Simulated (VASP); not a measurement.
Calculation: PBE GGA with D3 dispersion (zero damping), VASP's PBE PAW potentials (set 64) (plane waves; VASP).

Input for VASP

File KPOINTS:
```
Automatic
0
Gamma
10 10 10
0 0 0
```

POSCAR:
```
Yb
1
    0.0000000000     2.7400000000     2.7400000000
    2.7400000000     0.0000000000     2.7400000000
    2.7400000000     2.7400000000     0.0000000000
Yb
1
Direct
  0.0000000000   0.0000000000   0.0000000000
```

### INCAR
```
SYSTEM = Yb
PREC = Accurate
ENCUT = 520
EDIFF = 1E-6
NELM = 100
ALGO = Normal
LREAL = .FALSE.
LASPH = .TRUE.
ISMEAR = 1
SIGMA = 0.1
GGA = PE
IVDW = 11
LMAXMIX = 6
LWAVE = .FALSE.
LCHARG = .FALSE.
IBRION = 2
ISIF = 3
NSW = 60
EDIFFG = -0.01
```

POTCAR, in this order: Yb_2 (PBE.64 set). Program: vasp_std.

Problem. What will the output report for the number of irreducible k-points (NKPTS), largest plane-wave count, number of space-group operations, FFT grid (NGX, NGY, NGZ)?

Solution. 
The number of irreducible k-points (NKPTS) comes out as 47 and the largest plane-wave count is 1122. The number of space-group operations is 48 and the FFT grid (NGX, NGY, NGZ) is 30 × 30 × 30.

The compound is Yb in the fcc structure. This run relaxes it. Symmetry was kept, so distortions that lower it aren't found. The 4f electrons are frozen in the core of the lanthanide potential, so the filled 4f levels of divalent Yb are missing from the bands.
